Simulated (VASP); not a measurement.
Given:

```
CELL_PARAMETERS angstrom
     -1.62177     1.57686     1.57534
      1.62177    -1.57686     1.57534
      1.62177     1.57686    -1.57534
ATOMIC_POSITIONS crystal
  W  0.00000 0.00000 0.00000
```

These are PBE GGA, VASP's PBE PAW potentials (set 64) (plane waves; VASP 6.6.1) values and carry that method's errors. Numerical set-up: 400 eV cut-off, 15×15×15 Γ-centred mesh, first-order Methfessel-Paxton smearing of 0.10 eV, potentials W_sv.

Unless said otherwise, spin-orbit coupling is left out, though it shifts the bands of the heavy elements here.

Q: What does the run give for the energy per atom (σ→0), pressure, band gap (on the k-mesh) with the smallest direct gap where there is one?

A: 
| Property | Value |
|---|---|
| band gap (on the k-mesh) | none (metal, semimetal or under 0.01 eV) |
| energy per atom (σ→0) | -12.945 eV/atom |
| pressure | 10.5 kbar |

Only differences to runs with the same potentials and settings are physical.

The compound is W in the bcc structure. The cell was not relaxed at this level, and the lattice is strained from cubic to body-centred orthorhombic (Immm).
